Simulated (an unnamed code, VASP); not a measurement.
# Cross-check of In39Ga9As20P28 (InP/InGaAs (001) superlattice, 14 and 10 atomic planes, on InP) between VASP and the unnamed code

One calculation is typed for both programs; each brings its own data sets. How far apart do they land? Of the first pair: The structure shown is the start of the unnamed-code relaxation below; VASP solves that cell, so the two are compared at the walk's first step.

Program: the unnamed code. Level of theory: plane waves, with VASP 6.6.1 beside it; PBE. Results are calculated unless marked as measured.

### 1. The starting structure

The cell holds 96 atoms: 39 In, 28 P, 20 As and 9 Ga. Cell: a = 8.429 Å, b = 8.429 Å, c = 35.811 Å, α = 90.0°, β = 90.0°, γ = 90.0°. It derives from InP. Diamond or zinc-blende (001) planes, four atoms a plane, in-plane lattice constant that of InP (5.96 A); 14 planes of InP and 10 of InGaAs (0.47 of its In sites given to Ga at random), plane spacings from the elastic response (2 C12/C11 taken as 1.05); (so at first; earlier steps may have moved the atoms), displaced by a Gaussian of 0.015 A. Lattice constants are starting values near those of PBE. The structure's axis is c.

### 2. The unnamed code: relaxation, PBE

The unnamed code runs on its default PAW (the set named soft_2) files.

The two programs are compared at the cell with which this relaxation starts, whose forces are those of its first step.

The input, input.yaml:

```yaml
crystal:
  lattice:
    - [8.42871, 0.0, 0.0]
    - [0.0, 8.42871, 0.0]
    - [0.0, 0.0, 35.81125]
  atoms:
    - { symbol: In, position: [0.00276, 0.00014, 7.0e-05] }
    - { symbol: P, position: [0.24987, 0.99643, 0.04167] }
    - { symbol: In, position: [0.24733, 0.25038, 0.08298] }
    - { symbol: P, position: [0.50193, 0.24967, 0.12483] }
    - { symbol: In, position: [0.24809, 0.75114, 0.08314] }
    - { symbol: P, position: [0.5011, 0.75144, 0.12515] }
    - { symbol: In, position: [0.49958, 0.99663, 0.99951] }
    - { symbol: P, position: [0.75149, 0.0018, 0.04215] }
    - { symbol: In, position: [0.99902, 0.99825, 0.16681] }
    - { symbol: P, position: [0.25155, 4.0e-05, 0.20803] }
    - { symbol: In, position: [0.2476, 0.24963, 0.2502] }
    - { symbol: P, position: [0.49837, 0.24916, 0.29119] }
    - { symbol: In, position: [0.24942, 0.74679, 0.24943] }
    - { symbol: P, position: [0.49899, 0.74944, 0.29108] }
    - { symbol: In, position: [0.50001, 0.99823, 0.16714] }
    - { symbol: P, position: [0.74944, 0.00261, 0.20865] }
    - { symbol: In, position: [0.00023, 0.9979, 0.33195] }
    - { symbol: P, position: [0.24729, 0.99948, 0.37453] }
    - { symbol: In, position: [0.24861, 0.24908, 0.4172] }
    - { symbol: P, position: [0.50049, 0.24784, 0.45792] }
    - { symbol: In, position: [0.24825, 0.74566, 0.41613] }
    - { symbol: P, position: [0.49856, 0.75004, 0.45841] }
    - { symbol: In, position: [0.50009, 0.9984, 0.33352] }
    - { symbol: P, position: [0.74613, 0.99783, 0.37503] }
    - { symbol: In, position: [0.00263, 0.99942, 0.49896] }
    - { symbol: P, position: [0.25045, 0.00042, 0.54092] }
    - { symbol: In, position: [0.24899, 0.24752, 0.58223] }
    - { symbol: As, position: [0.49909, 0.24909, 0.624] }
    - { symbol: In, position: [0.24956, 0.74662, 0.58291] }
    - { symbol: As, position: [0.50227, 0.74875, 0.6237] }
[... 60 atom lines left out ...]
    - { symbol: In, position: [0.75368, 0.74946, 0.91658] }
    - { symbol: As, position: [0.00036, 0.75121, 0.95746] }
    - { symbol: Ga, position: [0.74957, 0.25127, 0.91671] }
    - { symbol: As, position: [0.99966, 0.2488, 0.95764] }
    - { symbol: Ga, position: [0.99431, 0.49659, 0.83322] }
    - { symbol: As, position: [0.25023, 0.49881, 0.87486] }
kpoints:
  mp_grid: { grid: [2, 2, 1] }
hamiltonian:
  xc: pbe
scf:
  occupations: { method: fermi_dirac, width: 0.025 }
output:
  forces: true
relax:
  f_tol: 0.04
  max_steps: 150
  cell: { fix: [a, b, alpha, beta, gamma] }
```

Command:

```console
> dft run input.yaml --threads 5 --pin off --max-ram 81920MiB --backend cuda --events-out ev --progress --plain --runs-dir out
```

Numbers of over 12 decimals in the logs are rounded to 6 here.

Output:

```text
Engine: dft, x86_64-unknown-linux-gnu
Pseudopotentials: kind: paw
Pseudopotential: In, paw, valence charge 13, recommended cutoff 420 eV (normal), In.paw
Pseudopotential: P, paw, valence charge 5, recommended cutoff 420 eV (normal), P.paw
Pseudopotential: As, paw, valence charge 15, recommended cutoff 420 eV (normal), As.paw
Pseudopotential: Ga, paw, valence charge 13, recommended cutoff 420 eV (normal), Ga.paw
Functional definition: PBE
  parameter kappa = 0.804
  parameter beta = 0.066725
  exchange = pbe_x(kappa = kappa, mu = beta*pi^2/3)
  correlation = pbe_c(beta = beta)
device memory: the entry about to start is reckoned to put 33.1 GiB on a device that reports 78.6 GiB free
GPU FFT provider: cuFFT
GPU libraries: cuBLAS 13.8.2, cuFFT 12.4.0, cuSOLVER 12.3.4
Crystal: 96 atoms, lattice volume = 2544.144 Å³
Basis set: ecut = 420 eV, 49707 PW (Γ), exchange–correlation on 120×120×480 points (8 copies of the dense FFT grid, shifted against one another)
Bands: 639, of which v1, the nominal top of the filled ones, is band 532 counted from 1 (531 counted from 0)
Symmetry: 1 space group operations
Space group: P1 (ITA 1), of the structure as read, at distance tolerance 1.4e-4 Å
k-points: 4
Non-local potential: In, projectors of the file, l = 0: 2, l = 1: 2, l = 2: 2, l = 3: 2
Non-local potential: P, projectors of the file, l = 0: 2, l = 1: 2, l = 2: 2
Non-local potential: As, projectors of the file, l = 0: 2, l = 1: 2, l = 2: 3, l = 3: 1
Non-local potential: Ga, projectors of the file, l = 0: 2, l = 1: 2, l = 2: 3, l = 3: 1
PAW form: soft (Blöchl's): semilocal exchange-correlation on the pseudo side does not see the compensation charge
PAW one-centre angular grid: In, 590 points (default); XC on 64 Gauss nodes
PAW one-centre angular grid: P, 110 points (default); XC on 64 Gauss nodes
PAW one-centre angular grid: As, 590 points (default); XC on 64 Gauss nodes
PAW one-centre angular grid: Ga, 590 points (default); XC on 64 Gauss nodes
Initial density: superposition of atomic densities (neutral atoms: chi_scale 0, normalization atom), corrected by the library's trained network
Initial wavefunctions: pseudopotential atomic-orbital guess
GPU buffer pool allocated for 864000 grid points (all kernels)
GPU transforms: local potential and band sums: pruned to the plane-wave sphere, on 60×60×240
Functional: x = pbe(κ = 0.804, μ = 0.219515), c = pbe(β = 0.066725)
SCF iter   1: F=—  HF=-370665.473574 eV  |F-HF|=—  |Δ(HF+E_count)|=         —  Δρ=1.63e-3  dr2=1.50e-1  ethr=1.77e-3  ⟨swp⟩=8.2  Hψ=11374  notcnv=0  defer=56
preconditioner: auto → LDOS  [insulator: Δε(μ)=0.068 eV  Ē_g=13.386 eV  σ=0.025 eV  W_gap=0.58  n_scr=558 (ndim 8)  ℏωp=21.6 eV  f_vac=0.061  D(μ)=8.57/eV (n_scr^D=20)  ε∞_Penn≈3.6  β→1.0]
SCF iter   2: F=—  HF=-370665.434810 eV  |F-HF|=—  |Δ(HF+E_count)|=   3.88e-2  Δρ=1.20e-3  dr2=8.50e-2  ethr=1.41e-5  ⟨swp⟩=3.0  Hψ=5130  notcnv=0  defer=399
SCF iter   3: F=—  HF=-370665.412234 eV  |F-HF|=—  |Δ(HF+E_count)|=   2.26e-2  Δρ=2.68e-4  dr2=8.78e-3  ethr=7.99e-6  ⟨swp⟩=2.0  Hψ=3914  notcnv=0  defer=399
SCF iter   4: F=—  HF=-370665.414011 eV  |F-HF|=—  |Δ(HF+E_count)|=   1.78e-3  Δρ=1.16e-4  dr2=2.40e-3  ethr=8.25e-7  ⟨swp⟩=2.8  Hψ=4293  notcnv=0  defer=399
SCF iter   5: F=—  HF=-370665.407515 eV  |F-HF|=—  |Δ(HF+E_count)|=   6.50e-3  Δρ=3.91e-5  dr2=2.27e-4  ethr=2.26e-7  ⟨swp⟩=2.8  Hψ=3897  notcnv=0  defer=399
SCF iter   6: F=—  HF=-370665.407489 eV  |F-HF|=—  |Δ(HF+E_count)|=   2.65e-5  Δρ=1.46e-5  dr2=4.34e-5  ethr=2.13e-8  ⟨swp⟩=2.5  Hψ=3894  notcnv=0  defer=399
SCF iter   7: F=—  HF=-370665.411716 eV  |F-HF|=—  |Δ(HF+E_count)|=   4.23e-3  Δρ=7.14e-6  dr2=8.44e-6  ethr=4.07e-9  ⟨swp⟩=2.5  Hψ=4173  notcnv=0  defer=399
SCF iter   8: F=—  HF=-370665.411715 eV  |F-HF|=—  |Δ(HF+E_count)|=   9.56e-7  Δρ=2.86e-6  dr2=5.67e-7  ethr=7.93e-10  ⟨swp⟩=2.0  Hψ=2750  notcnv=0  defer=399
SCF iter   9: F=-370665.411715 eV  HF=-370665.411715 eV  |F-HF|=2.59e-8  |Δ(HF+E_count)|=   3.55e-8  Δρ=1.36e-6  dr2=7.85e-8  ethr=9.40e-12  ⟨swp⟩=4.5  Hψ=7429  notcnv=0
SCF 1 converged in 9 iterations: F = -370665.411715 eV  dr2 = 7.85e-8
  greatest PAW one-centre occupation: 0.999 electrons in one spin orbital (limit 2), on the As atom at site 89 (counted from 0), in its partial waves of l = 2
relax step   1: F+E_penalty+E_count = -370665.41171487 eV  Δ(F+E_penalty+E_count) = +0.000e0 eV  max|allowed force component| = 1.326e0 eV/Å  Δτ_max = 0.0000 Å  P = +0.705 GPa  Ω = 2544.144 Å³  fix = [a, b, alpha, beta, gamma]  reactions: a +0.892, b +1.003 GPa; alpha -0.087, beta -0.019, gamma -0.011 GPa/rad  (9 SCF iters, dr2 threshold 1.00e-7 eV, accepted)
device memory: the entry about to start is reckoned to put 31.2 GiB (of the 33.1 GiB reckoned in all, the device holds 1.9 GiB already) on a device that reports 76.6 GiB free
GPU FFT provider: cuFFT
[...]
--- Relaxed structure (4 steps of the walk, 4 accepted, 1 SCFs on fresh bases) ---
  F+E_penalty+E_count = -370667.46476925 eV   max|allowed force component| = 6.004e-3 eV/Å   (the final SCF, on the basis selected at the relaxed cell)
  cell:  # Å, volume = 2539.5329 Å³
    - [8.42871, 0, 0]
    - [0, 8.42871, 0]
    - [0, 0, 35.746343]
  atoms:
    - { symbol: In, position: [-0.000268858, 0.00568089, 3.894140990333531e-5] }
    - { symbol: P, position: [0.249580, 1.003075, 0.041776] }
    - { symbol: In, position: [0.249279, 0.249109, 0.084495] }
    - { symbol: P, position: [0.499940, 0.249479, 0.125636] }
    - { symbol: In, position: [0.249339, 0.750225, 0.082896] }
    - { symbol: P, position: [0.499735, 0.749855, 0.124538] }
    - { symbol: In, position: [0.499679, 1.005829, 1.000081] }
    - { symbol: P, position: [0.749848, 0.00261925, 0.041736] }
    - { symbol: In, position: [0.999632, 0.998365, 0.166948] }
    - { symbol: P, position: [0.250008, -0.00110871, 0.208281] }
    - { symbol: In, position: [0.249868, 0.249717, 0.249544] }
    - { symbol: P, position: [0.499452, 0.249492, 0.291217] }
    - { symbol: In, position: [0.249897, 0.749647, 0.249996] }
    - { symbol: P, position: [0.499269, 0.749917, 0.291710] }
    - { symbol: In, position: [0.499849, 0.998410, 0.166716] }
    - { symbol: P, position: [0.749460, -0.00124169, 0.208390] }
    - { symbol: In, position: [0.000280848, 1.000503, 0.332907] }
    - { symbol: P, position: [0.249222, 1.001159, 0.374893] }
    - { symbol: In, position: [0.249054, 0.250292, 0.417031] }
    - { symbol: P, position: [0.502011, 0.250293, 0.457970] }
    - { symbol: In, position: [0.249111, 0.749171, 0.415743] }
    - { symbol: P, position: [0.500410, 0.749230, 0.456722] }
    - { symbol: In, position: [0.499065, 1.000517, 0.333126] }
    - { symbol: P, position: [0.750103, 1.000416, 0.374346] }
    - { symbol: In, position: [-0.00322205, 0.997424, 0.498679] }
    - { symbol: P, position: [0.249894, -0.00131479, 0.538755] }
    - { symbol: In, position: [0.252455, 0.246975, 0.580139] }
    - { symbol: As, position: [0.496864, 0.236830, 0.626483] }
    - { symbol: In, position: [0.252026, 0.752190, 0.581055] }
    - { symbol: As, position: [0.513497, 0.761869, 0.623266] }
    - { symbol: In, position: [0.502563, -0.00262771, 0.498539] }
    - { symbol: P, position: [0.749459, 0.989520, 0.541482] }
    - { symbol: In, position: [-0.00200481, 0.995522, 0.666937] }
    - { symbol: As, position: [0.261451, 0.983356, 0.708433] }
    - { symbol: In, position: [0.254212, 0.248584, 0.749083] }
    - { symbol: As, position: [0.508585, 0.248541, 0.793087] }
    - { symbol: Ga, position: [0.255537, 0.749682, 0.752171] }
    - { symbol: As, position: [0.489297, 0.750334, 0.795783] }
    - { symbol: Ga, position: [0.502608, -0.00458026, 0.666980] }
    - { symbol: As, position: [0.738868, 1.008586, 0.709493] }
    - { symbol: In, position: [1.000152, 1.003282, 0.832883] }
    - { symbol: As, position: [0.260441, 1.011829, 0.874263] }
    - { symbol: Ga, position: [0.251634, 0.252188, 0.914377] }
    - { symbol: As, position: [0.500540, 0.253017, 0.953393] }
    - { symbol: In, position: [0.251728, 0.745492, 0.913989] }
    - { symbol: As, position: [0.498723, 0.746824, 0.958899] }
    - { symbol: Ga, position: [0.499424, 0.0044657, 0.833532] }
    - { symbol: As, position: [0.739125, 1.008000, 0.874160] }
    - { symbol: In, position: [0.499735, 0.493370, 1.001488] }
    - { symbol: P, position: [0.751091, 0.496742, 0.042297] }
    - { symbol: In, position: [0.750189, 0.750215, 0.082954] }
    - { symbol: P, position: [0.999782, 0.750122, 0.124747] }
    - { symbol: In, position: [0.750251, 0.249080, 0.084355] }
    - { symbol: P, position: [0.999575, 0.249222, 0.125880] }
    - { symbol: In, position: [0.999748, 0.493441, 1.000204] }
    - { symbol: P, position: [0.248409, 0.496335, 0.042327] }
[...]
- { symbol: P, position: [0.749552, 0.500608, 0.208323] }
[...]
- { symbol: P, position: [0.000111901, 0.749818, 0.291567] }
[...]
- { symbol: P, position: [0.999927, 0.249599, 0.291086] }
[...]
- { symbol: P, position: [0.249905, 0.500478, 0.208210] }
[...]
- { symbol: P, position: [0.749876, 0.498989, 0.374076] }
[...]
- { symbol: P, position: [0.998863, 0.748246, 0.457198] }
[...]
- { symbol: P, position: [-0.00286342, 0.251289, 0.458445] }
    - { symbol: In, position: [1.000317, 0.498919, 0.332786] }
    - { symbol: P, position: [0.249492, 0.498280, 0.374636] }
    - { symbol: In, position: [0.502456, 0.502202, 0.498973] }
    - { symbol: P, position: [0.746925, 0.510531, 0.542778] }
    - { symbol: Ga, position: [0.747492, 0.752729, 0.579881] }
    - { symbol: As, position: [0.986077, 0.750007, 0.620969] }
    - { symbol: In, position: [0.747470, 0.247403, 0.581710] }
    - { symbol: As, position: [1.002902, 0.249852, 0.624230] }
    - { symbol: In, position: [-0.00325407, 0.502262, 0.500124] }
    - { symbol: P, position: [0.252014, 0.500445, 0.540088] }
    - { symbol: In, position: [0.502115, 0.503287, 0.665679] }
    - { symbol: As, position: [0.746961, 0.489649, 0.711164] }
    - { symbol: In, position: [0.745654, 0.750061, 0.752340] }
    - { symbol: As, position: [1.011874, 0.740189, 0.792177] }
    - { symbol: Ga, position: [0.744346, 0.248648, 0.750765] }
    - { symbol: As, position: [0.989768, 0.256855, 0.789453] }
    - { symbol: In, position: [-0.0026961, 0.504162, 0.666901] }
    - { symbol: As, position: [0.252445, 0.515432, 0.710027] }
    - { symbol: Ga, position: [0.499466, 0.494491, 0.832826] }
    - { symbol: As, position: [0.751004, 0.490652, 0.871080] }
    - { symbol: In, position: [0.748137, 0.745801, 0.915023] }
    - { symbol: As, position: [0.00104746, 0.749198, 0.957916] }
    - { symbol: Ga, position: [0.747985, 0.252379, 0.913464] }
    - { symbol: As, position: [0.999104, 0.249970, 0.952460] }
    - { symbol: Ga, position: [1.000090, 0.493529, 0.831324] }
    - { symbol: As, position: [0.248527, 0.485761, 0.871153] }
```

It took 14 s on 1 × NVIDIA H100 80GB HBM3 with 5 threads of AMD EPYC 7R13 (Zen 3), shared host; peak memory 1.9 GiB.

### 3. VASP: single point, PBE, start cell, pair 1

The same cell, functional, mesh and smearing now go to VASP, with its own data sets.

Lines of VASP's logs that name or quote its potential files are left out.

The input, INCAR:

```
SYSTEM = In39Ga9As20P28
PREC = Accurate
ENCUT = 400
EDIFF = 1E-06
NELM = 120
ISMEAR = -1
SIGMA = 0.025
LREAL = Auto
ALGO = Normal
GGA = PE
NBANDS = 504
LORBIT = 11
LWAVE = .FALSE.
LCHARG = .FALSE.
ISIF = 2
LASPH = .TRUE.
GGA_COMPAT = .FALSE.
KPAR = 4
```

The input, POSCAR:

```
In39Ga9As20P28
1.0
    8.4287100000      0.0000000000      0.0000000000
    0.0000000000      8.4287100000      0.0000000000
    0.0000000000      0.0000000000     35.8112500000
In P As Ga
39 28 20 9
Direct
    0.0027643613      0.0001423705      0.0000698105
    0.2473332218      0.2503823242      0.0829795106
    0.2480925314      0.7511351085      0.0831386785
    0.4995782273      0.9966293774      0.9995099305
    0.9990140840      0.9982547745      0.1668107089
    0.2475942345      0.2496348789      0.2502007051
    0.2494213231      0.7467928070      0.2494299976
    0.5000053389      0.9982310460      0.1671402143
    0.0002254200      0.9978988481      0.3319487591
    0.2486145567      0.2490772609      0.4172012985
    0.2482467661      0.7456657069      0.4161290097
    0.5000883884      0.9983971450      0.3335208908
    0.0026338550      0.9994174672      0.4989605222
    0.2489942115      0.2475230492      0.5822304443
    0.2495636936      0.7466148438      0.5829090021
    0.5004561789      0.0008186306      0.4992006702
    0.0026457192      0.9990852693      0.6658801354
    0.2499314842      0.2511890906      0.7496387308
    0.9988361208      0.9988954419      0.8330594436
    0.2488755693      0.7502808852      0.9162092918
    0.4963155690      0.4982850282      0.9991804251
    0.7503046136      0.7499842799      0.0831107543
    0.7531757529      0.2512128190      0.0826304583
    0.9988123924      0.4997087336      0.9996886453
    0.4988545104      0.5005155000      0.1661907920
    0.7465317943      0.7528554192      0.2493992810
    0.7505063052      0.2489586188      0.2493406402
    0.9995242451      0.5021764896      0.1662187162
    0.4986646830      0.4980477440      0.3324486020
    0.7500198726      0.7491893777      0.4168690007
[... 60 atom lines left out ...]
    0.5002544873      0.0027524971      0.8333303082
    0.7486080314      0.7499961441      0.5820210129
    0.7496046251      0.2516873875      0.7495493735
    0.4974545334      0.4983443493      0.8322300953
    0.7495690325      0.2512721401      0.9167091347
    0.9943158562      0.4965884459      0.8332186115
```

The input, KPOINTS:

```
Automatic mesh
0
Gamma
2 2 1
0 0 0
```

The projector-augmented-wave data sets are In_d, P, As and Ga_d (PBE family, release 64).

Command:

```console
> mpirun -np 8 vasp_std
```

Output:

```text
[banner, memory and clock lines left out]
running    8 mpi-ranks, on    1 nodes
[...]
|                                                                             |
|           W    W    AA    RRRRR   N    N  II  N    N   GGGG   !!!           |
|           W    W   A  A   R    R  NN   N  II  NN   N  G    G  !!!           |
|           W    W  A    A  R    R  N N  N  II  N N  N  G       !!!           |
|           W WW W  AAAAAA  RRRRR   N  N N  II  N  N N  G  GGG   !            |
|           WW  WW  A    A  R   R   N   NN  II  N   NN  G    G                |
|           W    W  A    A  R    R  N    N  II  N    N   GGGG   !!!           |
|                                                                             |
|     For optimal performance we recommend to set                             |
|       NCORE = 2 up to number-of-cores-per-socket                            |
|     NCORE specifies how many cores store one orbital (NPAR=cpu/NCORE).      |
|     This setting can greatly improve the performance of VASP for DFT.       |
|     The default, NCORE=1 might be grossly inefficient on modern             |
|     multi-core architectures or massively parallel machines. Do your        |
|     Unfortunately you need to use the default for GW and RPA                |
|     calculations (for HF NCORE is supported but not extensively tested      |
|     yet).                                                                   |
|                                                                             |

 LDA part: xc-table for (Slater+PW92), standard interpolation
 POSCAR, INCAR and KPOINTS ok, starting setup
[...]
entering main loop
       N       E                     dE             d eps       ncg     rms          rms(c)
DAV:   1     0.948884839195E+04    0.94888E+04   -0.30598E+05  4032   0.171E+03
DAV:   2     0.170389429263E+04   -0.77850E+04   -0.76275E+04  4032   0.495E+02
DAV:   3    -0.132460072377E+03   -0.18364E+04   -0.17168E+04  4656   0.235E+02
DAV:   4    -0.386004373695E+03   -0.25354E+03   -0.24411E+03  5104   0.742E+01
[...]
DAV:  15    -0.390129019897E+03   -0.16882E-04   -0.17847E-04  6064   0.513E-02    0.312E-02
DAV:  16    -0.390129029638E+03   -0.97409E-05   -0.65661E-05  4880   0.238E-02    0.288E-02
DAV:  17    -0.390129030592E+03   -0.95405E-06   -0.60577E-06  3992   0.856E-03
   1 F= -.39012903E+03 E0= -.39012167E+03  d E =-.147117E-01
```

From OUTCAR (step 3):

```text
  FREE ENERGIE OF THE ION-ELECTRON SYSTEM (eV)
  ---------------------------------------------------
  free  energy   TOTEN  =      -390.1290305922 eV

  energy  without entropy=     -390.1143189179  energy(sigma->0) =     -390.12167476
```

The run ends at a pressure of 0.66 GPa, with forces up to 1.6 eV/Å.

(Continued in part 2 of 2.)

[Lines on the potential files, build, host, timing and source positions are cut from VASP's logs without a mark.]

[Logs are printed without paths, hosts, clocks, repeated set-up lines and the standing remarks that a program may print on its own settings, such as how far it seeks lower states.]

[Hosts, paths, dates, database ids (printed as entryN), source tags and the programs' standing remarks are cut or masked in the printed files.]

[VASP runs that did not converge can be left out without a line of their own.]
